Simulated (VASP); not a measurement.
## TeWS: computed properties

Computed with PBEsol GGA, VASP's PBE PAW potentials (set 64) (plane waves; VASP).

| Item | Value |
|---|---|
| space group | P3m1 (156) |
| cell | a = 3.308 Å, b = 3.308 Å, c = 22.399 Å, α = 90.00°, β = 90.00°, γ = 120.00° |
| band gap (over mesh and band path) | none (metal, semimetal or under 0.01 eV) |
| band gap with spin-orbit coupling | none (metallic) |

```yaml
crystal:
  lattice:
    - [3.30834, 0.00000, 0.00000]
    - [-1.65417, 2.86511, 0.00000]
    - [0.00000, 0.00000, 22.39929]
  atoms:
    - { symbol: Te, position: [0.33333, 0.66667, 0.53410] }
    - { symbol: Te, position: [0.33333, 0.66667, 0.36485] }
    - { symbol: W, position: [0.33333, 0.66667, 0.15230] }
    - { symbol: W, position: [0.66667, 0.33333, 0.44953] }
    - { symbol: S, position: [0.66667, 0.33333, 0.08484] }
    - { symbol: S, position: [0.66667, 0.33333, 0.21999] }
```

The cell holds vacuum, so volume and density refer to the whole cell. The cell holds a wide vacuum, so values per volume refer to the whole cell. Unless said otherwise, spin-orbit coupling is left out, though it shifts the bands of the heavy elements here.

The cell is a bilayer with vacuum, built from a database entry that may be metastable or hypothetical: a WS₂ layer on a WTe₂ layer, not a single mixed (Janus) layer. Both share one in-plane lattice, which stretches WS₂ and compresses WTe₂, so the missing gap belongs to this strained stack. The length c includes the vacuum and is no material property.
